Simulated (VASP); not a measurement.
Here is the system:

```yaml
crystal:
  lattice:
    - [0.00000, 3.15592, 3.15592]
    - [3.15592, 0.00000, 3.15592]
    - [3.15592, 3.15592, 0.00000]
  atoms:
    - { symbol: Mg, position: [0.25000, 0.25000, 0.25000] }
    - { symbol: Mg, position: [0.75000, 0.75000, 0.75000] }
    - { symbol: Si, position: [0.00000, 0.00000, 0.00000] }
```

Level of theory: LDA (Ceperley-Alder, Perdew-Zunger), VASP's LDA PAW potentials (set 64) (plane waves; VASP). Run with 520 eV cut-off, 7×7×7 Γ-centred mesh, Gaussian smearing of 0.050 eV, potentials Mg Si.

Q: The job: Mg2Si (antifluorite), 3 atoms, LDA, static run, 520 eV, 7×7×7 Γ-centred mesh. Roughly how much core time does it take on a busy server core?

A: About 10 core-seconds (one run on a shared machine, a rough figure). It had 20 irreducible k-points, 8 bands, up to 1716 plane waves and 12 electronic steps.

The compound is Mg2Si in the antifluorite structure. This cell is one point of a volume scan, at 1.03 of the reference volume.
